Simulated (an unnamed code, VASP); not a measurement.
# SnSeS in two plane-wave programs, part 2 of 3

Aim: how closely do two programs agree when they are given the same cell, functional and k mesh? The cell is taken from a series of runs on this material, whose earlier steps may have relaxed, scaled, displaced or heated it; both programs get it as it stands.

VASP 6.6.1 and the unnamed code.

So far: Starting point; the unnamed code: zone-centre phonons, PBEsol, pair 1.

## (3) VASP: zone-centre phonons, PBEsol, pair 1

Level of this step: PBEsol; plane waves and PAW (Sn_d, S, Se) (VASP).

The same cell, functional and mesh now go to VASP, with its own data sets.

Lines of VASP's logs that name or quote its potential files are left out.

The input, INCAR:

```
SYSTEM = SnSeS
PREC = Accurate
ENCUT = 500
EDIFF = 1E-08
NELM = 120
ISMEAR = 0
SIGMA = 0.01
LREAL = .FALSE.
ALGO = Normal
GGA = PS
NBANDS = 19
LORBIT = 11
LWAVE = .FALSE.
LCHARG = .FALSE.
ISIF = 2
IBRION = 8
LASPH = .TRUE.
GGA_COMPAT = .FALSE.
EFERMI = MIDGAP
NELMDL = -8
KPAR = 2
```

The input, POSCAR:

```
SnSeS
1.0
    3.7245322168      0.0000000000      0.0000000000
   -1.8622661084      3.1610287266      0.0000000000
    0.0000000000      0.0000000000     30.0000000000
Sn S Se
1 1 1
Direct
    0.0002418184      0.0004836368      0.3339277892
    0.3340063875      0.6680127750      0.3827979908
    0.6657517941      0.3315035882      0.2799408869
```

The input, KPOINTS:

```
Automatic mesh
0
Gamma
9 9 1
0 0 0
```

Potentials, in the order of the species: Sn_d, S and Se (PBE family, release 64).

Started as:

```sh
mpirun -np 2 vasp_std
```

Numbers of over 12 decimals in the logs are rounded to 6 here.

The program printed:

```text
[banner, memory and clock lines left out]
running    2 mpi-ranks, on    1 nodes
 distrk:  each k-point on    1 cores,    2 groups
 distr:  one band on    1 cores,    1 groups

 POSCAR found type information on POSCAR SnS Se
 POSCAR found :  3 types and       3 ions
|                                                                             |
|               ----> ADVICE to this user running VASP <----                  |
|                                                                             |
|     You enforced a specific xc type in the INCAR file but a different       |
|     [... a line on the potential file left out ...]
|     I HOPE YOU KNOW WHAT YOU ARE DOING!                                     |
|                                                                             |

 LDA part: xc-table for (Slater+PW92), standard interpolation
 POSCAR, INCAR and KPOINTS ok, starting setup
 FFT: planning ... GRIDC
 FFT: planning ... GRID_SOFT
 FFT: planning ... GRID
 WAVECAR not read
 entering main loop
       N       E                     dE             d eps       ncg     rms          rms(c)
DAV:   1     0.179128121168E+03    0.17913E+03   -0.10365E+04  1142   0.999E+02
DAV:   2     0.749031018551E+01   -0.17164E+03   -0.16722E+03  1287   0.222E+02
DAV:   3    -0.133061012902E+02   -0.20796E+02   -0.20740E+02  1204   0.906E+01
DAV:   4    -0.139044760467E+02   -0.59837E+00   -0.59729E+00  1371   0.183E+01
DAV:   5    -0.139170949051E+02   -0.12619E-01   -0.12616E-01  1432   0.258E+00
DAV:   6    -0.139174128350E+02   -0.31793E-03   -0.31793E-03  1418   0.324E-01
DAV:   7    -0.139174169430E+02   -0.41080E-05   -0.41080E-05  1452   0.375E-02
DAV:   8    -0.139174170640E+02   -0.12104E-06   -0.12098E-06  1432   0.580E-03    0.687E+00
DAV:   9    -0.135714054642E+02    0.34601E+00   -0.74458E-01  1473   0.961E+00    0.469E+00
DAV:  10    -0.135406560089E+02    0.30749E-01   -0.34626E-01  1246   0.439E+00    0.675E-01
DAV:  11    -0.135319487937E+02    0.87072E-02   -0.50369E-02  1256   0.235E+00    0.409E-01
DAV:  12    -0.135319273592E+02    0.21434E-04   -0.48593E-03  1137   0.428E-01    0.126E-01
DAV:  13    -0.135318704209E+02    0.56938E-04   -0.52961E-04  1368   0.220E-01    0.552E-02
DAV:  14    -0.135318402382E+02    0.30183E-04   -0.11784E-04  1299   0.807E-02    0.208E-02
[...]
DAV:  23    -0.135320305487E+02   -0.13861E-05   -0.10395E-08  1155   0.394E-04    0.239E-04
DAV:  24    -0.135320324881E+02   -0.19394E-05   -0.22580E-08   947   0.457E-04    0.898E-05
DAV:  25    -0.135320336145E+02   -0.11265E-05   -0.15618E-08   988   0.349E-04    0.146E-04
DAV:  26    -0.135320340871E+02   -0.47257E-06   -0.48930E-09  1086   0.210E-04    0.885E-05
DAV:  27    -0.135320343148E+02   -0.22767E-06   -0.15149E-09  1038   0.177E-04    0.315E-05
DAV:  28    -0.135320343633E+02   -0.48572E-07    0.35000E-10  1099   0.561E-05    0.245E-05
DAV:  29    -0.135320343930E+02   -0.29620E-07    0.34724E-10   956   0.455E-05    0.101E-05
DAV:  30    -0.135320343966E+02   -0.36484E-08    0.49541E-10   908   0.182E-05
   1 F= -.13532034E+02 E0= -.13532034E+02  d E =0.000000E+00
 Linear response reoptimize wavefunctions to high precision
DAV:   1    -0.135320343984E+02   -0.18308E-08    0.48970E-10   961   0.154E-05
DAV:   2    -0.135320343984E+02    0.27285E-10    0.49189E-10   768   0.625E-06
 Linear response DOF=           9
 Linear response progress:
  Degree of freedom:   1/  9
       N       E                     dE             d eps       ncg     rms          rms(c)
RMM:   1    -0.207619718101E+00   -0.20762E+00    0.93210E-01  1848   0.140E+01
RMM:   2    -0.212998664835E+00   -0.53789E-02   -0.14912E-02  2828   0.953E-01    0.838E-02
RMM:   3    -0.212936953148E+00    0.61712E-04   -0.12808E-03  3041   0.248E-01    0.465E-02
RMM:   4    -0.212701210708E+00    0.23574E-03   -0.13719E-04  3101   0.826E-02    0.194E-02
RMM:   5    -0.212617149591E+00    0.84061E-04   -0.21819E-05  3167   0.320E-02    0.535E-03
RMM:   6    -0.212622923316E+00   -0.57737E-05   -0.29177E-06  3406   0.121E-02    0.220E-03
RMM:   7    -0.212629536462E+00   -0.66131E-05   -0.63107E-07  3367   0.479E-03    0.513E-04
[...]
RMM:  19    -0.241194472584E+00    0.18155E-07    0.60332E-10  1852   0.134E-05    0.959E-07
RMM:  20    -0.241194465911E+00    0.66727E-08    0.72576E-10  1898   0.825E-06    0.931E-07
 first order change of Fermi-energy   0.22012E+01
 force on displaced ion       1 direction 3 :  -0.000  -0.437 -18.476
 Linear response progress:
  Degree of freedom:   4/  9
       N       E                     dE             d eps       ncg     rms          rms(c)
RMM:   1    -0.102005686421E+00   -0.10201E+00    0.19682E-02  3611   0.187E+00
RMM:   2    -0.100807345007E+00    0.11983E-02   -0.33567E-03  2787   0.380E-01    0.124E-01
RMM:   3    -0.101118457929E+00   -0.31111E-03   -0.37516E-04  2934   0.120E-01    0.560E-02
RMM:   4    -0.101414745124E+00   -0.29629E-03   -0.84598E-05  3089   0.569E-02    0.137E-02
RMM:   5    -0.101464385786E+00   -0.49641E-04   -0.89589E-06  3206   0.183E-02    0.668E-03
RMM:   6    -0.101446596269E+00    0.17790E-04   -0.10976E-06  3157   0.602E-03    0.279E-03
RMM:   7    -0.101459383482E+00   -0.12787E-04   -0.45868E-07  3106   0.243E-03    0.357E-04
RMM:   8    -0.101456907439E+00    0.24760E-05   -0.30590E-08  3298   0.795E-04    0.149E-04
[...]
RMM:   1    -0.143111880529E+00   -0.14311E+00    0.94973E-03  2196   0.199E+00
RMM:   2    -0.139802484267E+00    0.33094E-02   -0.36961E-03  1785   0.350E-01    0.176E-01
RMM:   3    -0.139561898021E+00    0.24059E-03   -0.39508E-04  1847   0.120E-01    0.717E-02
RMM:   4    -0.139517667672E+00    0.44230E-04   -0.10053E-04  1949   0.585E-02    0.317E-02
RMM:   5    -0.139515230151E+00    0.24375E-05   -0.17995E-05  1897   0.245E-02    0.119E-02
RMM:   6    -0.139498529177E+00    0.16701E-04   -0.27303E-06  1957   0.974E-03    0.367E-03
RMM:   7    -0.139496882299E+00    0.16469E-05   -0.64087E-07  1789   0.437E-03    0.799E-04
RMM:   8    -0.139499845134E+00   -0.29628E-05   -0.96620E-08  1956   0.197E-03    0.384E-04
RMM:   9    -0.139500932447E+00   -0.10873E-05    0.65358E-09  1907   0.694E-04    0.184E-04
RMM:  10    -0.139501372808E+00   -0.44036E-06    0.63137E-08  1781   0.577E-04    0.114E-04
RMM:  11    -0.139501744798E+00   -0.37199E-06   -0.41601E-08  2003   0.267E-04    0.709E-05
RMM:  12    -0.139502963729E+00   -0.12189E-05   -0.35033E-08  1899   0.400E-04    0.317E-05
RMM:  13    -0.139503195094E+00   -0.23137E-06    0.43908E-07  2021   0.148E-04    0.205E-05
RMM:  14    -0.139503413032E+00   -0.21794E-06   -0.11923E-07  1866   0.115E-04    0.102E-05
RMM:  15    -0.139503481111E+00   -0.68079E-07   -0.66823E-08  2027   0.613E-05    0.635E-06
RMM:  16    -0.139503504438E+00   -0.23327E-07    0.14623E-08  1947   0.367E-05    0.279E-06
RMM:  17    -0.139503506912E+00   -0.24737E-08   -0.16230E-09  1907   0.229E-05    0.224E-06
 first order change of Fermi-energy  -0.63944E+00
 force on displaced ion       2 direction 3 :  -0.000  -0.180  -9.925
 Linear response progress:
  Degree of freedom:   7/  9
       N       E                     dE             d eps       ncg     rms          rms(c)
RMM:   1    -0.776880687803E-01   -0.77688E-01    0.54715E-02  3590   0.141E+00
RMM:   2    -0.777360485281E-01   -0.47980E-04   -0.23234E-03  2659   0.289E-01    0.878E-02
RMM:   3    -0.779634417120E-01   -0.22739E-03   -0.29334E-04  2975   0.906E-02    0.454E-02
RMM:   4    -0.782366728347E-01   -0.27323E-03   -0.68824E-05  3086   0.496E-02    0.777E-03
RMM:   5    -0.782602153510E-01   -0.23543E-04   -0.51206E-06  3244   0.131E-02    0.367E-03
RMM:   6    -0.782499225510E-01    0.10293E-04   -0.34887E-07  3164   0.435E-03    0.102E-03
RMM:   7    -0.782541174974E-01   -0.41949E-05   -0.75824E-08  3149   0.157E-03    0.363E-04
RMM:   8    -0.782545354335E-01   -0.41794E-06   -0.20879E-08  3242   0.501E-04    0.666E-05
RMM:   9    -0.782545245497E-01    0.10884E-07   -0.10161E-07  3321   0.187E-04    0.182E-05
RMM:  10    -0.782544240134E-01    0.10054E-06   -0.87115E-09  3408   0.601E-05    0.627E-06
RMM:  11    -0.782544614762E-01   -0.37463E-07   -0.46633E-08  3282   0.265E-05    0.255E-06
RMM:  12    -0.782544585973E-01    0.28789E-08   -0.17135E-08  3480   0.106E-05    0.104E-06
 first order change of Fermi-energy  -0.40287E-03
 force on displaced ion       3 direction 1 :  -3.464   0.002  -0.001
 Linear response progress:
  Degree of freedom:   8/  9
       N       E                     dE             d eps       ncg     rms          rms(c)
RMM:   1    -0.778566493399E-01   -0.77857E-01    0.47909E-02  2169   0.142E+00
RMM:   2    -0.773269352507E-01    0.52971E-03   -0.24432E-03  1625   0.293E-01    0.870E-02
RMM:   3    -0.775545635697E-01   -0.22763E-03   -0.28693E-04  1807   0.898E-02    0.453E-02
RMM:   4    -0.778285759866E-01   -0.27401E-03   -0.61439E-05  1875   0.483E-02    0.757E-03
RMM:   5    -0.778531552132E-01   -0.24579E-04   -0.50351E-06  1982   0.134E-02    0.362E-03
RMM:   6    -0.778435082251E-01    0.96470E-05   -0.71336E-07  1935   0.462E-03    0.100E-03
RMM:   7    -0.778475277385E-01   -0.40195E-05   -0.11898E-07  1927   0.164E-03    0.365E-04
RMM:   8    -0.778479791130E-01   -0.45137E-06   -0.26470E-09  1990   0.500E-04    0.726E-05
RMM:   9    -0.778479521076E-01    0.27005E-07   -0.17567E-08  2022   0.181E-04    0.194E-05
RMM:  10    -0.778478521716E-01    0.99936E-07   -0.11107E-08  2069   0.674E-05    0.705E-06
RMM:  11    -0.778478693174E-01   -0.17146E-07   -0.26547E-08  2046   0.286E-05    0.525E-06
RMM:  12    -0.778478888914E-01   -0.19574E-07   -0.20739E-08  2043   0.146E-05    0.218E-06
RMM:  13    -0.778478867670E-01    0.21244E-08    0.12438E-08  1863   0.125E-05    0.118E-06
 first order change of Fermi-energy  -0.38970E+00
 force on displaced ion       3 direction 2 :   0.000  -3.586  -0.131
 Linear response progress:
  Degree of freedom:   9/  9
       N       E                     dE             d eps       ncg     rms          rms(c)
RMM:   1    -0.119300612538E+00   -0.11930E+00    0.54994E-02  2156   0.156E+00
RMM:   2    -0.117440538652E+00    0.18601E-02   -0.24823E-03  1726   0.263E-01    0.110E-01
RMM:   3    -0.117180412145E+00    0.26013E-03   -0.33556E-04  1860   0.100E-01    0.487E-02
RMM:   4    -0.117121575497E+00    0.58837E-04   -0.58439E-05  1929   0.438E-02    0.279E-02
RMM:   5    -0.117102852614E+00    0.18723E-04   -0.26636E-05  1869   0.276E-02    0.934E-03
RMM:   6    -0.117094951955E+00    0.79007E-05   -0.29841E-06  2011   0.992E-03    0.397E-03
RMM:   7    -0.117093773664E+00    0.11783E-05   -0.60966E-07  1933   0.413E-03    0.816E-04
RMM:   8    -0.117096814092E+00   -0.30404E-05   -0.13957E-07  1832   0.137E-03    0.682E-04
RMM:   9    -0.117100970019E+00   -0.41559E-05   -0.19641E-07  1818   0.118E-03    0.406E-04
RMM:  10    -0.117101339973E+00   -0.36995E-06   -0.20113E-08  2056   0.401E-04    0.254E-04
RMM:  11    -0.117103579926E+00   -0.22400E-05   -0.28210E-07  1884   0.603E-04    0.215E-04
RMM:  12    -0.117104032467E+00   -0.45254E-06   -0.56802E-07  1884   0.316E-04    0.633E-05
RMM:  13    -0.117104422281E+00   -0.38981E-06   -0.21930E-07  2005   0.273E-04    0.479E-05
RMM:  14    -0.117104394347E+00    0.27934E-07    0.27548E-07  1924   0.833E-05    0.416E-05
RMM:  15    -0.117104382026E+00    0.12321E-07   -0.82607E-08  1906   0.104E-04    0.750E-06
RMM:  16    -0.117104392444E+00   -0.10418E-07    0.11815E-07  1998   0.454E-05    0.813E-06
RMM:  17    -0.117104414278E+00   -0.21835E-07   -0.45948E-08  1921   0.306E-05    0.404E-06
RMM:  18    -0.117104425063E+00   -0.10785E-07   -0.20547E-09  1904   0.223E-05    0.188E-06
RMM:  19    -0.117104422750E+00    0.23129E-08    0.27524E-08  1900   0.124E-05    0.118E-06
 first order change of Fermi-energy  -0.15607E+01
 force on displaced ion       3 direction 3 :  -0.000  -0.125 -10.137
 Linear response finished
```

From OUTCAR (step 3):

```text
ion  position               nearest neighbor table
   1  0.000  0.000  0.334-   2 2.57   2 2.59   2 2.59   3 2.66   3 2.68   3 2.68
   2  0.334  0.668  0.383-   1 2.57   1 2.59   1 2.59
   3  0.666  0.332  0.280-   1 2.66   1 2.68   1 2.68

  LATTYP: Found a base centered orthorhombic cell.
 ALAT       =     3.7245322168
 B/A-ratio  =     1.6974097914
 C/A-ratio  =     8.0547027798

 Subroutine GETGRP returns: Found  2 space group operations
 (whereof  2 operations were pure point group operations)

The static configuration has the point symmetry C_1h.

 Found     25 irreducible k-points:

   k-points           NKPTS =     25   k-points in BZ     NKDIM =     25   number of bands    NBANDS=     19

   dimension x,y,z NGX =    28 NGY =   28 NGZ =  224
   dimension x,y,z NGXF=    56 NGYF=   56 NGZF=  448

   ENCUT  =  500.0 eV  36.75 Ry    6.06 a.u.   6.79  6.69 54.70*2*pi/ulx,y,z

   NELECT =      26.0000    total number of electrons

 k-points in reciprocal lattice and weights: Automatic mesh
   0.00000000  0.00000000  0.00000000       0.012
   0.11111111  0.00000000  0.00000000       0.049
   0.22222222  0.00000000  0.00000000       0.049
   0.33333333 -0.00000000  0.00000000       0.049
   0.44444444  0.00000000  0.00000000       0.049
   0.00000000  0.11111111  0.00000000       0.025
   0.11111111  0.11111111  0.00000000       0.049
   0.22222222  0.11111111  0.00000000       0.049
   0.33333333  0.11111111  0.00000000       0.049
[...]
0.00000000  0.44444444  0.00000000       0.025
   0.11111111  0.44444444  0.00000000       0.025

 average (electrostatic) potential at core
       1-110.4110       2 -94.7560       3 -61.1172

  Total        0.2934647      1.0918538      0.0245704      0.0000000      0.0006016      0.0000000
  in kB        1.3312050      4.9528326      0.1114554      0.0000000      0.0027292      0.0000000
  external PRESSURE =       2.1318310 kB  Pullay stress =       0.0000000 kB

  energy-cutoff  :      500.00
  volume of cell :      353.20
      direct lattice vectors                 reciprocal lattice vectors
     3.724532217  0.000000000  0.000000000     0.268490093  0.158176354  0.000000000
    -1.862266108  3.161028727  0.000000000     0.000000000  0.316352709  0.000000000
     0.000000000  0.000000000 30.000000000     0.000000000  0.000000000  0.033333333

 POSITION                                       TOTAL-FORCE (eV/Angst)
 -----------------------------------------------------------------------------------
      0.00000      0.00153     10.01783        -0.000000      0.001292      0.011726
     -0.00000      2.11161     11.48394         0.000000     -0.000424      0.008034
      1.86227      1.04789      8.39823        -0.000000     -0.000868     -0.019760
 -----------------------------------------------------------------------------------
    total drift:                               -0.000000      0.000154      0.000917

 Eigenvectors and eigenvalues of the dynamical matrix
 ----------------------------------------------------

   1 f  =    9.955784 THz    62.554033 2PiTHz  332.089192 cm-1    41.173794 meV
             X         Y         Z           dx          dy          dz
      0.000000  0.001529 10.017834     0.000000   -0.020070   -0.546495
     -0.000000  2.111608 11.483940     0.000000    0.026477    0.823861
      1.862266  1.047892  8.398227    -0.000000    0.007611    0.146402

   2 f  =    6.784879 THz    42.630651 2PiTHz  226.319198 cm-1    28.059992 meV
             X         Y         Z           dx          dy          dz
      0.000000  0.001529 10.017834     0.000000    0.021512    0.427240
     -0.000000  2.111608 11.483940    -0.000000   -0.017514    0.426215
      1.862266  1.047892  8.398227    -0.000000   -0.015331   -0.796744

   3 f  =    5.814618 THz    36.534325 2PiTHz  193.954792 cm-1    24.047319 meV
             X         Y         Z           dx          dy          dz
      0.000000  0.001529 10.017834     0.000000    0.529498   -0.030332
     -0.000000  2.111608 11.483940    -0.000000   -0.839553    0.015972
      1.862266  1.047892  8.398227    -0.000000   -0.113431    0.027214

   4 f  =    5.555185 THz    34.904260 2PiTHz  185.301042 cm-1    22.974391 meV
             X         Y         Z           dx          dy          dz
      0.000000  0.001529 10.017834    -0.520394    0.000000   -0.000000
     -0.000000  2.111608 11.483940     0.848276   -0.000000    0.000000
      1.862266  1.047892  8.398227     0.098065   -0.000000   -0.000000

   5 f  =    4.071349 THz    25.581041 2PiTHz  135.805590 cm-1    16.837740 meV
             X         Y         Z           dx          dy          dz
      0.000000  0.001529 10.017834     0.000000    0.450450   -0.008827
     -0.000000  2.111608 11.483940     0.000000    0.393071   -0.002407
      1.862266  1.047892  8.398227    -0.000000   -0.801461    0.012923

   6 f  =    4.012652 THz    25.212236 2PiTHz  133.847664 cm-1    16.594988 meV
             X         Y         Z           dx          dy          dz
      0.000000  0.001529 10.017834     0.460154   -0.000000    0.000000
     -0.000000  2.111608 11.483940     0.375309   -0.000000    0.000000
      1.862266  1.047892  8.398227    -0.804613    0.000000    0.000000

   7 f/i=    0.003427 THz     0.021530 2PiTHz    0.114302 cm-1     0.014172 meV
             X         Y         Z           dx          dy          dz
      0.000000  0.001529 10.017834     0.719339    0.000000   -0.000000
     -0.000000  2.111608 11.483940     0.373591    0.000000   -0.000000
      1.862266  1.047892  8.398227     0.585646    0.000000   -0.000000

   8 f/i=    0.004266 THz     0.026803 2PiTHz    0.142295 cm-1     0.017642 meV
             X         Y         Z           dx          dy          dz
      0.000000  0.001529 10.017834    -0.000000    0.717671   -0.028665
     -0.000000  2.111608 11.483940    -0.000000    0.373388   -0.014791
      1.862266  1.047892  8.398227    -0.000000    0.586465   -0.023399

   9 f/i=    0.009450 THz     0.059375 2PiTHz    0.315211 cm-1     0.039081 meV
             X         Y         Z           dx          dy          dz
      0.000000  0.001529 10.017834     0.000000    0.028441    0.719020
     -0.000000  2.111608 11.483940     0.000000    0.014825    0.372979
      1.862266  1.047892  8.398227     0.000000    0.023651    0.585072

 ELASTIC MODULI CONTR FROM IONIC RELAXATION (kBar)
 Direction    XX          YY          ZZ          XY          YZ          ZX
 --------------------------------------------------------------------------------
 XX         -41.2262    -37.2557    -95.8418      0.0000      7.2679     -0.0000
 YY         -37.2557    -43.4474    -95.5434      0.0000    -15.7429     -0.0000
 ZZ         -95.8418    -95.5434   -231.5769      0.0000     -1.8356     -0.0000
 XY           0.0000      0.0000      0.0000     -0.9187      0.0000      4.8822
 YZ           7.2679    -15.7429     -1.8356      0.0000    -59.7169     -0.0000
 ZX          -0.0000     -0.0000     -0.0000      4.8822     -0.0000    -91.3663
 --------------------------------------------------------------------------------
```

## (4) Comparison

Known differences besides the potentials themselves: fixed occupations in the unnamed code, narrow Gaussian smearing in VASP; the unnamed code cuts the interaction across the vacuum, VASP repeats the sheet without a dipole correction; the data sets hold 36 valence electrons in the unnamed code (on its PAW soft_1 files) and 26 in VASP; the cutoff is 420 eV in the unnamed code and 500 eV in VASP; the unnamed code makes its cores anew for this functional, VASP keeps those of its PBE data sets. Total energies have different zeros and are not compared.

The two programs side by side:

| quantity | unnamed code | VASP | difference |
| --- | --- | --- | --- |
| optical mode 1 (cm⁻¹) | 133.6 | 133.8 | -0.16 % |
| optical mode 2 (cm⁻¹) | 135.5 | 135.8 | -0.23 % |
| optical mode 3 (cm⁻¹) | 186.8 | 185.3 | +0.83 % |
| optical mode 4 (cm⁻¹) | 195.1 | 194.0 | +0.60 % |
| optical mode 5 (cm⁻¹) | 225.8 | 226.3 | -0.23 % |
| optical mode 6 (cm⁻¹) | 331.7 | 332.1 | -0.12 % |

Modes are paired by rising frequency, not by their patterns, so a pair may set unlike modes beside each other; they are those without the splitting of longitudinal modes. Where the cell holds vacuum, a pressure given here is an average over it and none of the material.

(Continued in part 3 of 3.)

[Lines on the potential files, build, host, timing and source positions are cut from VASP's logs without a mark.]

[Logs are printed without paths, hosts, clocks, repeated set-up lines and the standing remarks that a program may print on its own settings, such as how far it seeks lower states.]

[Hosts, paths, dates, database ids (printed as entryN), source tags and the programs' standing remarks are cut or masked in the printed files.]

[VASP runs that did not converge can be left out without a line of their own.]
